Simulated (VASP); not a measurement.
Calculation: r2SCAN meta-GGA, VASP's PBE PAW potentials (set 64) (plane waves; VASP 6.6.1).

Input for VASP

**KPOINTS**
```
kpoints
0
gamma
  10 10 7
0 0 0
```

### POSCAR
```
Fe2Si
1
    3.9030520107    -0.0000000000    -0.0000000000
   -1.9515260054     3.3801420801    -0.0000000000
    0.0000000000    -0.0000000000     4.8200482817
Fe Si
4 2
Direct
  0.3333330000   0.6666670000   0.6791696686
  0.6666670000   0.3333330000   0.3208303314
  0.0000000000   1.0000000000   0.5000000000
  0.0000000000   1.0000000000   0.0000000000
  0.6666670000   0.3333330000   0.8185372576
  0.3333330000   0.6666670000   0.1814627424
```

**KPOINTS_OPT**
```
k-points along high-symmetry lines
6
Line-mode
Reciprocal
  0.000000   0.000000   0.000000 ! GAMMA
  0.500000   0.000000   0.000000 ! M

  0.500000   0.000000   0.000000 ! M
  0.333333   0.333333   0.000000 ! K

  0.333333   0.333333   0.000000 ! K
  0.000000   0.000000   0.000000 ! GAMMA

  0.000000   0.000000   0.000000 ! GAMMA
  0.000000   0.000000   0.500000 ! A

  0.000000   0.000000   0.500000 ! A
  0.500000   0.000000   0.500000 ! L

  0.500000   0.000000   0.500000 ! L
  0.333333   0.333333   0.500000 ! H

  0.333333   0.333333   0.500000 ! H
  0.000000   0.000000   0.500000 ! A

  0.500000   0.000000   0.500000 ! L
  0.500000   0.000000   0.000000 ! M

  0.333333   0.333333   0.500000 ! H
  0.333333   0.333333   0.000000 ! K
```

INCAR:
```
SYSTEM = Fe2Si
PREC = Accurate; ENCUT = 400; LREAL = .FALSE.
LASPH = .TRUE.
EDIFF = 1E-7; NELM = 100; ALGO = Normal
LMAXMIX = 4; LMIXTAU = .TRUE.
ISMEAR = -5
METAGGA = R2SCAN
ISPIN = 2
ISIF = 2
LWAVE = .FALSE.; LCHARG = .FALSE.; LORBIT = 11
NEDOS = 601
```

POTCAR, in this order: Fe Si (PBE.64 set). Program: vasp_std. The INCAR's line for the spin-polarised start is left out here.

Output

OSZICAR:
```
       N       E                     dE             d eps       ncg     rms          rms(c)
DAV:   1     0.242072906119E+03    0.24207E+03   -0.14850E+04  8368   0.154E+03
DAV:   2    -0.617525238193E+02   -0.30383E+03   -0.29548E+03  8320   0.383E+02
DAV:   3    -0.860647386146E+02   -0.24312E+02   -0.22822E+02 11170   0.127E+02
DAV:   4    -0.874338192785E+02   -0.13691E+01   -0.13450E+01 11664   0.326E+01
DAV:   5    -0.874697500915E+02   -0.35931E-01   -0.35697E-01 12266   0.440E+00    0.322E+01
DAV:   6    -0.814954428121E+02    0.59743E+01   -0.15306E+02 11736   0.167E+02    0.304E+01
DAV:   7    -0.812683879727E+02    0.22705E+00   -0.57786E+01 12790   0.152E+02    0.304E+01
DAV:   8    -0.763673595372E+02    0.49010E+01   -0.42793E+01 12904   0.911E+01    0.116E+01
DAV:   9    -0.765661684519E+02   -0.19881E+00   -0.69598E+00 13714   0.496E+01    0.871E+00
DAV:  10    -0.762340515721E+02    0.33212E+00   -0.20829E+00 13574   0.315E+01    0.378E+00
DAV:  11    -0.761680357667E+02    0.66016E-01   -0.26707E-01 12580   0.122E+01    0.143E+00
DAV:  12    -0.761840070012E+02   -0.15971E-01   -0.14408E-01 11598   0.500E+00    0.759E-01
DAV:  13    -0.761882360732E+02   -0.42291E-02   -0.27194E-02 12836   0.198E+00    0.362E-01
DAV:  14    -0.761915839299E+02   -0.33479E-02   -0.95084E-03 13902   0.117E+00    0.280E-01
DAV:  15    -0.761929771593E+02   -0.13932E-02   -0.45872E-03 14000   0.905E-01    0.203E-01
DAV:  16    -0.761939188060E+02   -0.94165E-03   -0.28485E-03 14292   0.744E-01    0.153E-01
DAV:  17    -0.761946526555E+02   -0.73385E-03   -0.10283E-02 14596   0.149E+00    0.685E-02
DAV:  18    -0.761947778601E+02   -0.12520E-03   -0.68778E-04  9600   0.286E-01    0.245E-02
DAV:  19    -0.761947864612E+02   -0.86011E-05   -0.73466E-05 11956   0.936E-02    0.146E-02
DAV:  20    -0.761947860871E+02    0.37410E-06   -0.70012E-06  9964   0.317E-02    0.642E-03
DAV:  21    -0.761947857070E+02    0.38011E-06   -0.27271E-06 12716   0.197E-02    0.251E-03
DAV:  22    -0.761947865159E+02   -0.80893E-06   -0.30908E-07  7138   0.972E-03    0.122E-03
DAV:  23    -0.761947865085E+02    0.73978E-08   -0.32558E-07  6144   0.881E-03
   1 F= -.76194787E+02 E0= -.76194787E+02  d E =0.000000E+00  mag=     4.0000
       N       E                     dE             ncg
```

File OUTCAR:
```
------------------------ aborting loop because EDIFF is reached ----------------------------------------
  FORCE on cell =-STRESS in cart. coord.  units (eV):
  Direction    XX          YY          ZZ          XY          YZ          ZX
  --------------------------------------------------------------------------------------
  Total       -0.0299357     -0.0299357     -0.0209207      0.0000000     -0.0000000     -0.0000000
  in kB       -0.7542391     -0.7542390     -0.5271044      0.0000000     -0.0000000     -0.0000000
  external PRESSURE =      -0.6785275 kB  Pullay stress =       0.0000000 kB
  volume of cell :       63.59
      direct lattice vectors                 reciprocal lattice vectors
     3.903052011  0.000000000  0.000000000     0.256209755  0.147922776  0.000000000
    -1.951526005  3.380142080  0.000000000     0.000000000  0.295845552  0.000000000
     0.000000000  0.000000000  4.820048282     0.000000000  0.000000000  0.207466801
 POSITION                                       TOTAL-FORCE (eV/Angst)
 -----------------------------------------------------------------------------------
     -0.00000      2.25343      3.27363        -0.000000      0.000000     -0.009420
      1.95153      1.12671      1.54642        -0.000000      0.000000      0.009420
      0.00000      0.00000      2.41002         0.000000      0.000000      0.000000
      0.00000      0.00000      0.00000         0.000000      0.000000      0.000000
      1.95153      1.12671      3.94539         0.000000     -0.000000     -0.001503
     -0.00000      2.25343      0.87466         0.000000      0.000000      0.001503
 -----------------------------------------------------------------------------------
    total drift:                               -0.000000      0.000000      0.000000
  FREE ENERGIE OF THE ION-ELECTRON SYSTEM (eV)
  ---------------------------------------------------
  free  energy   TOTEN  =       -76.1947865085 eV

  energy  without entropy=      -76.1947865085  energy(sigma->0) =      -76.19478651

 total charge

# of ion       s       p       d       tot
------------------------------------------
    1        0.468   0.654   6.546   7.669
    2        0.468   0.654   6.546   7.669
    3        0.489   0.652   6.205   7.346
    4        0.451   0.650   6.522   7.622
    5        0.700   0.918   0.000   1.619
    6        0.700   0.918   0.000   1.619
--------------------------------------------------
tot          3.277   4.445  25.820  33.543

 magnetization (x)

# of ion       s       p       d       tot
------------------------------------------
    1        0.005  -0.009   1.099   1.094
    2        0.005  -0.009   1.099   1.094
    3        0.018  -0.002   2.754   2.769
    4       -0.031  -0.077  -0.689  -0.796
    5        0.002  -0.024   0.000  -0.022
    6        0.002  -0.024   0.000  -0.022
--------------------------------------------------
tot          0.001  -0.146   4.263   4.118
```
(Selected blocks of OUTCAR.)

The run starts from a ferrimagnetic order, with moments of 1.1, 1.1, 2.8 and -0.8 μB on the four Fe atoms and none on Si; other magnetic orders aren't compared here. For a metal the tetrahedron method with Blöchl corrections gives inexact stress and forces.

The structure comes from a computed database's Fe2Si entry (P-3m1); how it stands against other phases isn't given here. It was relaxed first.
